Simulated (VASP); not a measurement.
# AgF (P6_3/mmc) in VASP: single point with PBEsol

Aim: the single point of AgF with PBEsol.

All numbers are computed with VASP 6.6.1; they aren't measurements. Logs are shortened: lines on timing, memory, paths and dates and some standing lists are left out, and cuts for length are marked.

## Step 1: The cell of the first run

It takes space group P6_3/mmc (No. 194, hexagonal). Conventional cell: a = 3.161 Å, b = 3.161 Å, c = 6.632 Å, α = 90.00°, β = 90.00°, γ = 120.00°. Within 3.3 Å of Ag (site symmetry -3m) lie 6 F at 2.47 Å and 6 Ag at 3.16 Å. F (site symmetry -6m2) has 6 Ag at 2.47 Å and 6 F at 3.16 Å within 3.3 Å.

## Step 2: Single point, PBEsol

Input file INCAR:

```
PREC     = Accurate       # precision mode
ENCUT    = 520            # plane-wave cutoff, eV
EDIFF    = 1E-7           # SCF threshold, eV
ISMEAR   = 0              # smearing method
SIGMA    = 0.05           # smearing width, eV
LREAL    = False          # projectors in reciprocal space
LASPH    = True           # aspherical terms in the spheres
NELM     = 80             # most SCF steps
ALGO     = Normal         # electronic algorithm
ISIF     = 2              # what is computed and relaxed
LWAVE    = False          # write WAVECAR
LCHARG   = True           # write CHGCAR
GGA      = PS             # functional
LELF     = True           # ELF
LVHAR    = True         
NBANDS   = 26             # bands
```

Input file KPOINTS:

```
Automatic mesh
0
Gamma
  6 6 4
```

Input file POSCAR:

```
AgF
1.0
    3.1613430587      0.0000000000      0.0000000000
   -1.5806715293      2.7378033989      0.0000000000
    0.0000000000      0.0000000000      6.6320387890
Ag F
2 2
Direct
    0.0000000000      0.0000000000      0.0000000000
    0.0000000000      0.0000000000      0.5000000000
    0.3333333333      0.6666666667      0.2500000000
    0.6666666667      0.3333333333      0.7500000000
```

Potentials or basis: VASP PAW PBE potentials, release 64 (Ag, F).

On the command line:

```bash
$ cat potpaw_PBE.64/Ag/POTCAR potpaw_PBE.64/F/POTCAR > POTCAR
$ mpirun -np 1 vasp_std > vasp.out
```

OUTCAR:

```text
PREC = Accurate
   ENCUT = 520
   EDIFF = 1E-7
   ISMEAR = 0
   LREAL = False
   LASPH = True
   NELM = 80
   ISIF = 2
   GGA = PS

 ion  position               nearest neighbor table
   1  0.000  0.000  0.000-   3 2.47   4 2.47   3 2.47   4 2.47   4 2.47   3 2.47   2 3.32   2 3.32

   2  0.000  0.000  0.500-   3 2.47   4 2.47   3 2.47   4 2.47   4 2.47   3 2.47   1 3.32   1 3.32

   3  0.333  0.667  0.250-   1 2.47   2 2.47   1 2.47   2 2.47   1 2.47   2 2.47
   4  0.667  0.333  0.750-   1 2.47   2 2.47   1 2.47   2 2.47   1 2.47   2 2.47

  LATTYP: Found a hexagonal cell.
 ALAT       =     3.1613430587
 C/A-ratio  =     2.0978548249

  Lattice vectors:

 A1 = (   3.1613430587,   0.0000000000,   0.0000000000)
 A2 = (  -1.5806715293,   2.7378033989,   0.0000000000)
 A3 = (   0.0000000000,   0.0000000000,   6.6320387890)

Analysis of symmetry for initial positions (statically):
=====================================================================
 Subroutine PRICEL returns:
 Original cell was already a primitive cell.

 Routine SETGRP: Setting up the symmetry group for a
 hexagonal supercell.

 Subroutine GETGRP returns: Found 24 space group operations
 (whereof 12 operations were pure point group operations)
 out of a pool of 24 trial point group operations.

The static configuration has the point symmetry D_3d.
 The point group associated with its full space group is D_6h.

Analysis of symmetry for dynamics (positions and initial velocities):
=====================================================================
 Subroutine PRICEL returns:
 Original cell was already a primitive cell.

 Routine SETGRP: Setting up the symmetry group for a
 hexagonal supercell.

 Subroutine GETGRP returns: Found 24 space group operations
 (whereof 12 operations were pure point group operations)
 out of a pool of 24 trial point group operations.

The dynamic configuration has the point symmetry D_3d.
 The point group associated with its full space group is D_6h.

 Subroutine INISYM returns: Found 24 space group operations
 (whereof 12 operations are pure point group operations),
 and found     1 'primitive' translations

----------------------------------------------------------------------------------------

                                     Primitive cell

  volume of cell :      57.4012

  direct lattice vectors                    reciprocal lattice vectors
     3.161343059  0.000000000  0.000000000     0.316321254  0.182628161  0.000000000
    -1.580671529  2.737803399  0.000000000     0.000000000  0.365256322  0.000000000
     0.000000000  0.000000000  6.632038789     0.000000000  0.000000000  0.150783195

  length of vectors
     3.161343059  3.161343059  6.632038789     0.365256322  0.365256322  0.150783195

  position of ions in fractional coordinates (direct lattice)
     0.000000000  0.000000000  0.000000000
     0.000000000  0.000000000  0.500000000
     0.333333333  0.666666667  0.250000000
     0.666666667  0.333333333  0.750000000

  ion indices of the primitive-cell ions
   primitive index   ion index
                 1           1
                 2           2
                 3           3
                 4           4

----------------------------------------------------------------------------------------

 KPOINTS: Automatic mesh

Automatic generation of k-mesh.
 Grid dimensions read from file:
 generate k-points for:    6    6    4

 Generating k-lattice:

  Cartesian coordinates                     Fractional coordinates (reciprocal lattice)
     0.052720209  0.030438027  0.000000000     0.166666667  0.000000000  0.000000000
     0.000000000  0.060876054  0.000000000     0.000000000  0.166666667  0.000000000
     0.000000000  0.000000000  0.037695799     0.000000000  0.000000000  0.250000000

  Length of vectors
     0.060876054  0.060876054  0.037695799

  Shift w.r.t. Gamma in fractional coordinates (k-lattice)
     0.000000000  0.000000000  0.000000000

 Subroutine IBZKPT returns following result:
 ===========================================

 Found     21 irreducible k-points:

 Following reciprocal coordinates:
            Coordinates               Weight
  0.000000  0.000000  0.000000      1.000000
  0.166667  0.000000  0.000000      6.000000
  0.333333  0.000000  0.000000      6.000000
  0.500000  0.000000  0.000000      3.000000
  0.166667  0.166667  0.000000      6.000000
  0.333333  0.166667  0.000000     12.000000
[... 13 lines left out ...]
  0.333333  0.166667  0.500000     12.000000
  0.333333  0.333333  0.500000      2.000000
   k-points           NKPTS =     21   k-points in BZ     NKDIM =     21   number of bands    NBANDS=     26
   number of dos      NEDOS =    301   number of ions     NIONS =      4
   total plane-waves  NPLWV =  28800
   dimension x,y,z NGX =    24 NGY =   24 NGZ =   50
   dimension x,y,z NGXF=    48 NGYF=   48 NGZF=  100
   ions per type =               2   2
   NGX,Y,Z   is equivalent  to a cutoff of  12.62, 12.62, 12.53 a.u.
   NGXF,Y,Z  is equivalent  to a cutoff of  25.24, 25.24, 25.07 a.u.
 SYSTEM =  unknown system
   PREC   = accura    normal or accurate (medium, high low for compatibility)
   ISTART =      0    job   : 0-new  1-cont  2-samecut
   ICHARG =      2    charge: 1-file 2-atom 10-const
   ISPIN  =      1    spin polarized calculation?
   LNONCOLLINEAR =      F non collinear calculations
   LSORBIT =      F    spin-orbit coupling
   LASPH  =      T    aspherical Exc in radial PAW
   ENCUT  =  520.0 eV  38.22 Ry    6.18 a.u.   5.88  5.88 12.33*2*pi/ulx,y,z
   NELM   =     80;   NELMIN=  2; NELMDL= -5     # of ELM steps
   EDIFF  = 0.1E-06   stopping-criterion for ELM
   LREAL  =      F    real-space projection
   EDIFFG = 0.1E-05   stopping-criterion for IOM
   NSW    =      0    number of steps for IOM
   IBRION =     -1    ionic relax: 0-MD 1-quasi-New 2-CG
   NFREE  =      0    steps in history (QN), initial steepest desc. (CG)
   ISIF   =      2    stress and relaxation
   ISYM   =      2    0-nonsym 1-usesym 2-fastsym
   POTIM  = 0.5000    time-step for ionic-motion
   TEBEG  =    0.0;   TEEND  =   0.0 temperature during run
   PSTRESS=    0.0 pullay stress
   NELECT =      36.0000    total number of electrons
   NUPDOWN=      -1.0000    fix difference up-down
   EMIN   =  10.00;   EMAX   =-10.00  energy-range for DOS
   EFERMI =   0.00;   METHOD = LEGACY
   ISMEAR =     0;   SIGMA  =   0.05  broadening in eV -4-tet -1-fermi 0-gaus
   EFERMI_NEDOS =   21; number of points for ismear=-14 and -15
   IALGO  =     38    algorithm
   IMIX   =      4    mixing-type and parameters
     AMIX     =   0.40;   BMIX     =  1.00
     AMIX_MAG =   1.60;   BMIX_MAG =  1.00
  volume/ion in A,a.u.               =      14.35        96.84
  Fermi-wavevector in a.u.,A,eV,Ry     =   1.401314  2.648099 26.717487  1.963680
  Thomas-Fermi vector in A             =   2.524187
   LORBIT       =      0    0 simple, 1 ext, 2 COOP (PROOUT), +10 PAW based schemes
   GGA     = PS    functional components
   LHFCALC =     F    Hartree Fock is set to
   AEXX    =    0.0000 exact exchange contribution
   IVDW    =     0    specifies the selected vdW correction
   LEPSILON=     F    determine dielectric tensor
   LRPA    =     F    only Hartree local field effects (RPA)
 non-spin polarized calculation
 Gauss-broadening in eV      SIGMA  =   0.05
  energy-cutoff  :      520.00
  volume of cell :       57.40
 maximum number of plane-waves:      1556
 NGX is ok and might be reduce to    24
   NGX = 11   NGY = 11   NGZ = 25

 number of electron      35.9999970 magnetization

 Free energy of the ion-electron system (eV)
  ---------------------------------------------------
  ext. energy  EPLUGINS =         0.00000000
  ---------------------------------------------------
  free energy    TOTEN  =       -13.92432189 eV

  energy without entropy =      -13.92282494  energy(sigma->0) =      -13.92357342

 E-fermi :   3.3850     XC(G=0): -11.1745

 val. band max:        3.3808752155   @ k =   0.3333   0.3333   0.5000
 cond. band min:       3.8978080928   @ k =   0.1667   0.0000   0.0000
 fundamental gap:      0.5169328773
 Fermi energy:         3.3849883996

 k-point     1 :       0.0000    0.0000    0.0000
  band No.  band energies     occupation
      1     -18.6283      2.00000
      2     -18.5172      2.00000
      3      -2.4029      2.00000
      4      -0.4838      2.00000
      5      -0.4838      2.00000
      6      -0.3634      2.00000
[... 18 lines left out ...]
     25      19.8532      0.00000
     26      20.9364      0.00000

 k-point     2 :       0.1667    0.0000    0.0000
  band No.  band energies     occupation
      1     -18.5673      2.00000
      2     -18.4840      2.00000
      3      -2.0665      2.00000
      4      -0.7491      2.00000
      5      -0.6362      2.00000
      6      -0.4718      2.00000
[... 18 lines left out ...]
     25      19.3863      0.00000
     26      19.4585      0.00000

 k-point     3 :       0.3333    0.0000    0.0000
  band No.  band energies     occupation
      1     -18.4465      2.00000
      2     -18.4136      2.00000
      3      -1.6111      2.00000
      4      -1.5792      2.00000
      5      -0.9995      2.00000
      6      -0.9077      2.00000
[... 18 lines left out ...]
     25      18.3040      0.00000
     26      18.4033      0.00000

 k-point     4 :       0.5000    0.0000    0.0000
  band No.  band energies     occupation
      1     -18.3959      2.00000
      2     -18.3665      2.00000
      3      -2.0237      2.00000
      4      -1.7117      2.00000
      5      -1.0206      2.00000
      6      -0.7172      2.00000
[... 18 lines left out ...]
     25      17.2467      0.00000
     26      17.8101      0.00000
[... 409 lines left out ...]
      1     -18.4541      2.00000
      2     -18.4541      2.00000
      3      -1.5569      2.00000
      4      -1.5569      2.00000
      5      -0.8114      2.00000
      6      -0.8114      2.00000
[... 18 lines left out ...]
     25      17.2425      0.00000
     26      17.2425      0.00000

 k-point    20 :       0.3333    0.1667    0.5000
  band No.  band energies     occupation
      1     -18.3816      2.00000
      2     -18.3816      2.00000
      3      -1.4899      2.00000
      4      -1.4899      2.00000
      5      -1.2375      2.00000
      6      -1.2375      2.00000
[... 18 lines left out ...]
     25      16.0092      0.00000
     26      16.0092      0.00000

 k-point    21 :       0.3333    0.3333    0.5000
  band No.  band energies     occupation
      1     -18.3574      2.00000
      2     -18.3574      2.00000
      3      -1.3889      2.00000
      4      -1.3889      2.00000
      5      -1.0912      2.00000
      6      -1.0912      2.00000
[... 18 lines left out ...]
     25      16.2714      0.00000
     26      16.2714      0.00000

------------------------ aborting loop because EDIFF is reached ----------------------------------------

  FORCE on cell =-STRESS in cart. coord.  units (eV):
  Direction    XX          YY          ZZ          XY          YZ          ZX
  --------------------------------------------------------------------------------------
  -------------------------------------------------------------------------------------
  Total       -0.7994224     -0.7994224     -0.5869728     -0.0000000      0.0000000      0.0000000
  in kB      -22.3134100    -22.3134100    -16.3835348     -0.0000000      0.0000000      0.0000000
  external PRESSURE =     -20.3367849 kB  Pullay stress =       0.0000000 kB

 VOLUME and BASIS-vectors are now :
 -----------------------------------------------------------------------------
  energy-cutoff  :      520.00
  volume of cell :       57.40
      direct lattice vectors                 reciprocal lattice vectors
     3.161343059  0.000000000  0.000000000     0.316321254  0.182628161  0.000000000
    -1.580671529  2.737803399  0.000000000     0.000000000  0.365256322  0.000000000
     0.000000000  0.000000000  6.632038789     0.000000000  0.000000000  0.150783195

 POSITION                                       TOTAL-FORCE (eV/Angst)
 -----------------------------------------------------------------------------------
      0.00000      0.00000      0.00000        -0.000000      0.000000     -0.000000
      0.00000      0.00000      3.31602        -0.000000      0.000000     -0.000000
     -0.00000      1.82520      1.65801         0.000000     -0.000000      0.000000
      1.58067      0.91260      4.97403         0.000000      0.000000     -0.000000
 -----------------------------------------------------------------------------------
    total drift:                               -0.000000      0.000000     -0.000000

  FREE ENERGIE OF THE ION-ELECTRON SYSTEM (eV)
  ---------------------------------------------------
  free  energy   TOTEN  =       -13.9243218921 eV

  energy  without entropy=      -13.9228249411  energy(sigma->0) =      -13.92357342
```

Run time: 14 s. Hardware: 1 thread of Intel Xeon 6975P-C (Granite Rapids), shared host; peak memory 0.18 GiB.

What came out:

- Free energy: -13.9243 eV
- Pressure: -2.0 GPa
- Band gap on the k mesh: zero (band 18 reaches 3.38 eV, above the bottom of band 19 at 2.93 eV)

Stress tensor (GPa, compression positive):
```
-2.23  0.00  0.00
 0.00 -2.23  0.00
 0.00  0.00 -1.64
```

Caveat: the k points lie up to 0.38 Å⁻¹ apart; the PAW data sets were made with another functional, which shifts forces and pressure a little.
